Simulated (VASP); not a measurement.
All values below come from PBE GGA, VASP's PBE PAW potentials (set 64) (plane waves; VASP).

A VASP calculation is set up with these files.

**KPOINTS**
```
Regular mesh
0
G
  1 1 1
```

POSCAR:
```
Ga35N35Si
1
    4.8683178927    -8.4321738171     0.0000000000
    4.8683178927     8.4321738171     0.0000000000
    0.0000000000     0.0000000000    10.5562839806
Ga N Si
35 35 1
Direct
  0.2206930621   0.1128226613   0.2504376811
  0.1119224851   0.2232380604   0.9984503155
  0.2232528921   0.1118781482   0.7497733177
  0.1078446240   0.2411396733   0.4986907140
  0.2195926292   0.4427471729   0.2578852496
  0.1120142480   0.5549967852   0.9984297999
  0.2256141038   0.4459666793   0.7460667659
  0.1077456366   0.5332322600   0.4991110974
  0.2205401869   0.7739722782   0.2504249744
  0.1127227197   0.8895751347   0.0014151804
  0.2233044744   0.7778854217   0.7499095968
  0.1133709784   0.8898868911   0.4998226771
  0.5537289030   0.1100747657   0.2500007308
  0.4445198701   0.2227734475   0.0008330364
  0.5556394194   0.1110430204   0.7505726588
  0.4402948896   0.2239400264   0.5008966892
  0.5535720520   0.4466911629   0.2508708861
  0.4443866347   0.5553702577   0.9993674209
  0.5593731598   0.4451063373   0.7489338624
  0.5536261655   0.7733855641   0.2509770532
  0.4444659457   0.8879929101   0.0009972495
  0.5594445467   0.7806760977   0.7489759778
  0.4402027823   0.8828188695   0.5009094570
  0.8873104899   0.1101691378   0.2484199718
  0.7774024753   0.2218797001   0.9995760410
  0.8909593440   0.1133264266   0.7498931278
  0.7711507715   0.2187861778   0.4996104767
  0.8873273026   0.4434745432   0.2484319691
  0.7776173368   0.5553419821   0.9998186391
  0.8907790663   0.4440459188   0.7499524931
  0.7824302660   0.5596376903   0.5018927708
  0.8893983941   0.7778503808   0.2491341543
  0.7776093653   0.8886724491   0.9998222581
  0.8921004695   0.7793082749   0.7513503500
  0.7825499941   0.8891604728   0.5019864096
  0.2182219491   0.1184133663   0.4394775757
  0.1085438893   0.2202109690   0.1855556563
  0.2228856720   0.1111152053   0.9382729507
  0.1129158679   0.2229315278   0.6884472056
  0.1085626154   0.5545257198   0.1856444304
  0.2245022080   0.4453403268   0.9343773850
  0.1129461350   0.5564176122   0.6887852063
  0.2182051188   0.7662070670   0.4395393047
  0.1127195694   0.8894763097   0.1901145796
  0.2229293585   0.7781639286   0.9383462963
  0.1135429998   0.8899137199   0.6877763183
  0.5477575994   0.1071103102   0.4386988940
  0.4443803348   0.2239477753   0.1905788187
  0.5545086305   0.1103584656   0.9390830094
  0.4457967883   0.2233853675   0.6882131521
  0.5526187430   0.4570006073   0.4455720424
  0.4432825006   0.5548028717   0.1859302684
  0.5557852594   0.4446815188   0.9364195865
  0.4538457230   0.5601449825   0.6745205548
  0.5526466128   0.7621490471   0.4456103659
  0.4444078312   0.8868488672   0.1906921579
  0.5556675649   0.7773508648   0.9364883850
  0.4457926009   0.8888591740   0.6881929072
  0.8807317118   0.1067469147   0.4365252652
  0.7754786740   0.2209180113   0.1877027529
  0.8887603800   0.1110100776   0.9378360203
  0.7771758141   0.2217946197   0.6878468628
  0.8808456905   0.4404440905   0.4365461737
  0.7755120199   0.5549384875   0.1889172331
  0.8887471344   0.4440843798   0.9379318227
  0.7814779620   0.5572030636   0.6891112859
  0.8923247771   0.7793199210   0.4376609810
  0.7754884888   0.8868717229   0.1889538215
  0.8901263053   0.7782897509   0.9394323352
  0.7814332869   0.8906423419   0.6891766140
  0.4529934984   0.5597892347   0.5031907272
```

INCAR:
```
SYSTEM = Ga35N35Si
PREC = Normal
ENCUT = 400
EDIFF = 1E-6
NELM = 100
ALGO = Fast
LREAL = Auto
LASPH = .TRUE.
ISMEAR = 0
SIGMA = 0.05
GGA = PE
LMAXMIX = 4
LWAVE = .FALSE.
LCHARG = .FALSE.
NELMIN = 4
ISYM = 0
NELECT = 286.0
ISPIN = 2
NUPDOWN = 2
MAGMOM = 71*0.0282
LORBIT = 11
LHYPERFINE = .TRUE.
```

POTCAR, in this order: Ga N Si (PBE.64 set). Program: vasp_gam. Read from the step before: WAVECAR.

The run wrote:

**OUTCAR**
```
 ion  position               nearest neighbor table
   1  0.221  0.113  0.250-  37 1.97  44 1.99  48 1.99  36 2.00   5 3.22  16 3.23  24 3.23  10 3.23
                            12 3.24   2 3.24  14 3.24  32 3.24  17 3.25  13 3.26   9 3.30   4 3.32
   2  0.112  0.223  0.998-  37 1.98  38 1.99  61 1.99  41 1.99  26 3.22   3 3.23   6 3.23  18 3.24
                             1 3.24  14 3.24  24 3.25  25 3.25  10 3.25  33 3.26   7 3.26   5 3.31
   3  0.223  0.112  0.750-  39 1.98  46 1.98  50 1.99  38 1.99  16 3.20   2 3.23  34 3.23  12 3.24
                            15 3.24  14 3.24   7 3.24  26 3.24  10 3.25  11 3.25  19 3.26   4 3.36
   4  0.108  0.241  0.499-  39 2.01  59 2.03  36 2.06   8 2.84   5 3.06   7 3.13  27 3.18  26 3.23
                            24 3.24  71 3.24  35 3.31   1 3.32  16 3.32   3 3.36
   5  0.220  0.443  0.258-  37 2.03  40 2.03  52 2.03   4 3.06   8 3.07   1 3.22   9 3.22  17 3.23
                            20 3.24  24 3.24  28 3.24  71 3.25   2 3.31   6 3.31  18 3.32
   6  0.112  0.555  0.998-  40 1.98  45 1.99  65 1.99  41 1.99  30 3.22  11 3.23   2 3.23  18 3.23
                             9 3.24  21 3.24  28 3.25  25 3.25  10 3.25  29 3.26   7 3.26   5 3.31
   7  0.226  0.446  0.746-  42 1.98  39 1.98  41 1.99  54 2.07   8 3.13   4 3.13  71 3.20   3 3.24
                            11 3.24  18 3.25  26 3.25  30 3.25  19 3.25  22 3.25   6 3.26   2 3.26
   8  0.108  0.533  0.499-  42 2.01  63 2.03  43 2.06   4 2.84   5 3.07   7 3.13  27 3.17  30 3.22
                            28 3.24  71 3.24  31 3.30   9 3.32  23 3.32  11 3.36
   9  0.221  0.774  0.250-  40 1.97  44 1.99  56 1.99  43 2.00   5 3.22  23 3.23  28 3.23  10 3.23
                            12 3.24   6 3.24  21 3.24  32 3.24  20 3.25  13 3.26   1 3.30   8 3.32
  10  0.113  0.890  0.001-  38 1.98  45 1.98  69 1.99  44 1.99  32 3.22  34 3.23   1 3.23   9 3.23
                            14 3.24  21 3.24  11 3.25   3 3.25   2 3.25   6 3.25  33 3.26  29 3.26
  11  0.223  0.778  0.750-  42 1.98  46 1.98  58 1.99  45 1.99  23 3.20   6 3.23  34 3.23  12 3.24
                            15 3.24  21 3.24   7 3.24  30 3.24  10 3.25   3 3.25  22 3.26   8 3.36
  12  0.113  0.890  0.500-  67 1.98  46 1.98  43 2.03  36 2.03  23 3.22  35 3.22  16 3.22  31 3.22
                             1 3.24   3 3.24   9 3.24  11 3.24  34 3.25  32 3.25
  13  0.554  0.110  0.250-  60 1.98  56 1.98  48 1.98  47 1.99  27 3.21  21 3.23  14 3.23  28 3.25
                            25 3.25  24 3.25   1 3.26   9 3.26  23 3.27  16 3.27  20 3.28  17 3.28
  14  0.445  0.223  0.001-  38 1.98  49 1.99  53 1.99  48 2.00  13 3.23  10 3.24  18 3.24  29 3.24
                             2 3.24   3 3.24   1 3.24  15 3.24  17 3.25  25 3.25  19 3.25  21 3.26
  15  0.556  0.111  0.751-  62 1.98  50 1.99  58 1.99  49 1.99  27 3.21  25 3.23  19 3.23  22 3.24
                            11 3.24   3 3.24  14 3.24  21 3.24  30 3.25  26 3.25  23 3.26  16 3.26
  16  0.440  0.224  0.501-  50 1.98  36 1.98  47 2.00  51 2.05   3 3.20  71 3.21  19 3.22  12 3.22
                             1 3.23  17 3.24  27 3.25  15 3.26  13 3.27  31 3.30  23 3.32   4 3.32
  17  0.554  0.447  0.251-  52 1.97  64 1.98  48 1.98  51 2.06  20 3.18  71 3.22  18 3.23   5 3.23
                            16 3.24  14 3.25   1 3.25  32 3.25  29 3.25  28 3.27  31 3.28  13 3.28
  18  0.444  0.555  0.999-  52 1.97  41 1.98  57 1.99  53 1.99  17 3.23  20 3.23   6 3.23   2 3.24
                            21 3.24  14 3.24  29 3.24  33 3.24   7 3.25  22 3.26  19 3.26   5 3.32
  19  0.559  0.445  0.749-  66 1.98  50 1.98  53 1.98  54 2.02  71 3.19  31 3.22  16 3.22  29 3.23
                            30 3.23  15 3.23  34 3.25  14 3.25   7 3.25  18 3.26   3 3.26  22 3.27
  20  0.554  0.773  0.251-  52 1.97  68 1.98  56 1.98  55 2.06  17 3.18  71 3.21  18 3.23   5 3.24
                            23 3.24  21 3.24   9 3.25  32 3.25  33 3.26  24 3.26  13 3.28  35 3.28
  21  0.444  0.888  0.001-  45 1.98  49 1.99  57 1.99  56 2.00  13 3.23  10 3.24  18 3.24   6 3.24
                             9 3.24  33 3.24  11 3.24  20 3.24  15 3.24  25 3.25  22 3.25  14 3.26
  22  0.559  0.781  0.749-  70 1.98  58 1.98  57 1.98  54 2.02  71 3.19  35 3.22  23 3.22  33 3.22
                            26 3.23  15 3.24  34 3.25  21 3.25   7 3.25  18 3.26  11 3.26  19 3.27
  23  0.440  0.883  0.501-  58 1.98  43 1.98  47 2.00  55 2.05  11 3.20  71 3.21  22 3.22  12 3.22
                             9 3.23  20 3.24  27 3.25  15 3.26  13 3.27  35 3.30  16 3.32   8 3.32
  24  0.887  0.110  0.248-  37 1.98  60 1.98  68 1.98  59 1.99  33 3.22  25 3.22   1 3.23   4 3.24
                             5 3.24  28 3.25  32 3.25  13 3.25   2 3.25  27 3.26  35 3.26  20 3.26
  25  0.777  0.222  1.000-  65 1.98  61 1.98  49 1.99  60 1.99  28 3.22  24 3.22  15 3.23  30 3.23
                            26 3.23  33 3.25  14 3.25  29 3.25  21 3.25  13 3.25   2 3.25   6 3.25
  26  0.891  0.113  0.750-  39 1.98  61 1.98  70 1.98  62 1.99   2 3.22  30 3.22   4 3.23  35 3.23
                            22 3.23  25 3.23   3 3.24  33 3.25   7 3.25  15 3.25  27 3.25  34 3.26
  27  0.771  0.219  0.500-  59 1.98  63 1.98  62 1.99  47 1.99   8 3.17   4 3.18  13 3.21  15 3.21
                            16 3.25  23 3.25  26 3.25  30 3.26  28 3.26  24 3.26  31 3.27  35 3.27
  28  0.887  0.443  0.248-  40 1.98  60 1.98  64 1.98  63 1.99  29 3.22  25 3.22   9 3.23   8 3.24
                             5 3.24  24 3.25  32 3.25  13 3.25   6 3.25  27 3.26  31 3.26  17 3.27
  29  0.778  0.555  1.000-  69 1.99  65 1.99  53 1.99  64 2.00  28 3.22  19 3.23  34 3.23  32 3.23
                            14 3.24  18 3.24  33 3.25  25 3.25  30 3.25  17 3.25   6 3.26  10 3.26
  30  0.891  0.444  0.750-  42 1.98  66 1.98  65 1.98  62 1.99   6 3.22  26 3.22   8 3.22  31 3.23
                            19 3.23  25 3.23  11 3.24  29 3.25   7 3.25  15 3.25  27 3.26  34 3.26
  31  0.782  0.560  0.502-  63 1.96  67 1.97  66 1.98  51 2.03  35 3.21  71 3.21  19 3.22  12 3.22
                            34 3.22  30 3.23  32 3.24  28 3.26  27 3.27  17 3.28  16 3.30   8 3.30
  32  0.889  0.778  0.249-  44 1.98  64 1.98  68 1.98  67 1.99  10 3.22  29 3.23  33 3.23  31 3.24
                            35 3.24   9 3.24   1 3.24  28 3.25  24 3.25  17 3.25  20 3.25  12 3.25
  33  0.778  0.889  1.000-  69 1.98  61 1.99  57 1.99  68 2.00  24 3.22  22 3.22  34 3.23  32 3.23
                            21 3.24  18 3.24  25 3.25  29 3.25  26 3.25  20 3.26   2 3.26  10 3.26
  34  0.892  0.779  0.751-  70 1.98  46 1.98  66 1.98  69 1.99  35 3.22  31 3.22  10 3.23   3 3.23
                            33 3.23  11 3.23  29 3.23  12 3.25  22 3.25  19 3.25  26 3.26  30 3.26
  35  0.783  0.889  0.502-  59 1.96  67 1.97  70 1.98  55 2.03  31 3.21  71 3.21  22 3.22  34 3.22
                            12 3.22  26 3.23  32 3.24  24 3.26  27 3.27  20 3.28  23 3.30   4 3.31
  36  0.218  0.118  0.439-  16 1.98   1 2.00  12 2.03   4 2.06
  37  0.109  0.220  0.186-   1 1.97   2 1.98  24 1.98   5 2.03
  38  0.223  0.111  0.938-  14 1.98  10 1.98   2 1.99   3 1.99
  39  0.113  0.223  0.688-   3 1.98   7 1.98  26 1.98   4 2.01
...
```

### OSZICAR
```
       N       E                     dE             d eps       ncg     rms          rms(c)
DAV:   1    -0.415038720111E+03   -0.41504E+03   -0.26356E-05   864   0.162E-02    0.723E-03
RMM:   2    -0.415038717633E+03    0.24781E-05   -0.10366E-05   666   0.535E-03    0.173E-03
RMM:   3    -0.415038717886E+03   -0.25280E-06   -0.52962E-06   693   0.358E-03    0.186E-03
RMM:   4    -0.415038717809E+03    0.77225E-07   -0.41979E-07   527   0.139E-03
   1 F= -.41503872E+03 E0= -.41503872E+03  d E =-.100246E-10  mag=     2.0000
```

### OUTCAR
```
------------------------ aborting loop because EDIFF is reached ----------------------------------------
  FORCE on cell =-STRESS in cart. coord.  units (eV):
  Direction    XX          YY          ZZ          XY          YZ          ZX
  --------------------------------------------------------------------------------------
  Total       14.4145261      9.0050645     11.5898303     -4.9986563     -1.3106715      2.2791708
  in kB       26.6471895     16.6470726     21.4253596     -9.2406882     -2.4229525      4.2133537
  external PRESSURE =      21.5732072 kB  Pullay stress =       0.0000000 kB
  volume of cell :      866.68
      direct lattice vectors                 reciprocal lattice vectors
     4.868317893 -8.432173817  0.000000000     0.102704879 -0.059296690  0.000000000
     4.868317893  8.432173817  0.000000000     0.102704879  0.059296690  0.000000000
     0.000000000  0.000000000 10.556283981     0.000000000  0.000000000  0.094730305
 POSITION                                       TOTAL-FORCE (eV/Angst)
 -----------------------------------------------------------------------------------
      1.62366     -0.90958      2.64369        -0.010070      0.013320      0.001766
      1.63167      0.93863     10.53993         0.004624      0.012771     -0.003024
      1.63152     -0.93913      7.91482         0.002081     -0.003569      0.005592
      1.69897      1.12397      5.26432         0.008295      0.000411      0.000552
      3.22448      1.88168      2.72231        -0.001905      0.005912      0.012480
      3.24722      3.73531     10.53971        -0.007392     -0.004191     -0.006371
      3.26947      1.85805      7.87569        -0.001384     -0.002511     -0.004240
      3.12048      3.58778      5.26876         0.016147      0.000605     -0.004822
      4.84160      4.66664      2.64356        -0.008550     -0.005957      0.006628
      4.87950      6.55055      0.01494         0.006608     -0.002034     -0.008654
      4.87411      4.67632      7.91626         0.000029     -0.012820     -0.001341
      4.88418      6.54772      5.27627         0.007753     -0.000890      0.028106
      3.23161     -3.74097      2.63908        -0.010618      0.010701     -0.002909
      3.24860     -1.86980      0.00879         0.001588      0.001181     -0.006550
      3.24562     -3.74891      7.92326         0.001296     -0.012711      0.012546
      3.23371     -1.82434      5.28761        -0.025668     -0.009091     -0.005154
      4.86960     -0.90124      2.64826        -0.011264     -0.006633      0.000355
      4.86713      0.93583     10.54961         0.002710     -0.004649     -0.019272
      4.89013     -0.96352      7.90596         0.012745      0.001649      0.001447
      6.46031      1.85305      2.64939        -0.014889      0.010625     -0.002460
      6.48683      3.73990      0.01053         0.003413     -0.011640     -0.004588
      6.52413      1.86546      7.90640        -0.002474      0.006977      0.008432
      6.44089      3.73222      5.28774         0.004681      0.017545     -0.003196
      4.85605     -6.55299      2.62239        -0.004328      0.021006     -0.000467
      4.86482     -4.68426     10.55181         0.003970     -0.000935      0.000927
      4.88918     -6.55714      7.91608        -0.019708     -0.010676     -0.002652
      4.81933     -4.65763      5.27403        -0.002770     -0.004511     -0.005277
      6.47877     -3.74264      2.62252        -0.019132     -0.006495     -0.000903
      6.48927     -1.87426     10.55437         0.005734     -0.010224     -0.004160
      6.49835     -3.76693      7.91671         0.016384     -0.011064      0.000654
      6.53361     -1.87863      5.29812         0.011757     -0.002993      0.020792
      8.11670     -0.94059      2.62993         0.015356     -0.002750     -0.001454
      8.11199      0.93650     10.55441         0.005044      0.002722     -0.002845
      8.13695     -0.95108      7.93147         0.015244     -0.023032     -0.008447
      8.13842      0.89896      5.29911        -0.001987     -0.002113      0.010582
      1.63885     -0.84160      4.63925         0.006033      0.003074      0.004816
      1.60048      0.94160      1.95878        -0.024418     -0.000833     -0.002616
      1.62602     -0.94247      9.90468         0.004935      0.001010     -0.004548
      1.63501      0.92767      7.26744         0.005453     -0.002786      0.003512
      3.22812      3.76044      1.95972        -0.012244      0.002251     -0.005926
      3.26101      1.86215      9.86355         0.004808      0.004741     -0.006798
      3.25868      3.73943      7.27101         0.000664      0.004409      0.000409
      4.79243      4.62085      4.63990        -0.009009     -0.009710     -0.004859
      4.87901      6.54975      2.00690        -0.006770      0.007502     -0.004864
      4.87364      4.68183      9.90545        -0.004643     -0.002717      0.003820
      4.88515      6.54649      7.26036         0.012942      0.007958     -0.006012
      3.18811     -3.71561      4.63103         0.002403      0.002679      0.005461
      3.25363     -1.85873      2.01180         0.005688      0.007529      0.006475
      3.23678     -3.74515      9.91323         0.006567     -0.000501     -0.000071
      3.25779     -1.87541      7.26497        -0.001764     -0.003559     -0.009601
      4.91515     -0.80627      4.70359         0.004695      0.005530     -0.006963
      4.85900      0.94036      1.96273         0.007897      0.013654      0.018002
      4.87059     -0.93685      9.88511        -0.000928      0.009017      0.000161
      4.93643      0.89633      7.12043         0.001892      0.000340     -0.001482
      6.40084      1.76656      4.70399        -0.003874     -0.005776     -0.006557
      6.48098      3.73074      2.01300        -0.015378     -0.004021      0.007019
      6.48956      1.86927      9.88584         0.005368     -0.004939     -0.005198
      6.49751      3.73601      7.26476         0.005832     -0.004781     -0.001264
      4.80736     -6.52637      4.60808         0.002387     -0.008085     -0.000405
      4.85078     -4.67615      1.98144         0.003182     -0.004420      0.001344
      4.86720     -6.55813      9.90006        -0.000688      0.005422      0.012650
      4.86331     -4.68307      7.26111         0.008882     -0.002834     -0.006559
      6.43246     -3.71354      4.60831        -0.000495      0.006510     -0.001750
      6.47706     -1.85991      1.99426        -0.003483      0.004767      0.012208
      6.48865     -3.74947      9.90107         0.003032     -0.000664      0.006443
      6.51712     -1.89112      7.27445        -0.004090      0.003019     -0.010790
      8.13810     -0.95288      4.62007        -0.006472      0.003165     -0.010839
      8.09290      0.93920      1.99465         0.000129     -0.000110      0.006129
      8.12238     -0.94303      9.91691         0.009517     -0.009910      0.010403
      8.14020      0.92087      7.27514         0.012826      0.009759     -0.013449
      4.93055      0.90052      5.31182        -0.024196      0.009378     -0.000381
 -----------------------------------------------------------------------------------
    total drift:                               -0.031182     -0.011686     -0.177056
  FREE ENERGIE OF THE ION-ELECTRON SYSTEM (eV)
  ---------------------------------------------------
  free  energy   TOTEN  =      -415.0387178086 eV

  energy  without entropy=     -415.0387178086  energy(sigma->0) =     -415.03871781

 total charge

# of ion       s       p       d       tot
------------------------------------------
    1        1.006   1.344   0.356   2.706
    2        1.004   1.348   0.359   2.711
    3        1.005   1.352   0.358   2.715
    4        1.024   1.136   0.249   2.409
    5        1.069   1.151   0.237   2.456
    6        1.004   1.347   0.358   2.708
    7        1.006   1.306   0.342   2.654
    8        1.025   1.137   0.249   2.410
    9        1.006   1.344   0.356   2.706
   10        1.005   1.345   0.356   2.705
   11        1.005   1.353   0.359   2.716
   12        1.001   1.292   0.330   2.623
   13        1.006   1.347   0.357   2.710
...
```
(Selected blocks of OUTCAR.)

At this cut-off the stress carries a Pulay error, which pulls relaxed volumes low. The cell is charged, with a uniform compensating background.  The supercell is sampled at Γ alone, which is coarse: total energies, pressure and levels can be off, energies of defects by several tenths of an eV.

The cell is a supercell with a defect, built from GaN (wurtzite): Si_Ga-vac_N, charge -2. Its total moment is held at 2 μB (NUPDOWN = 2), a high-spin state that was imposed. This run alone doesn't show whether it is the ground state.
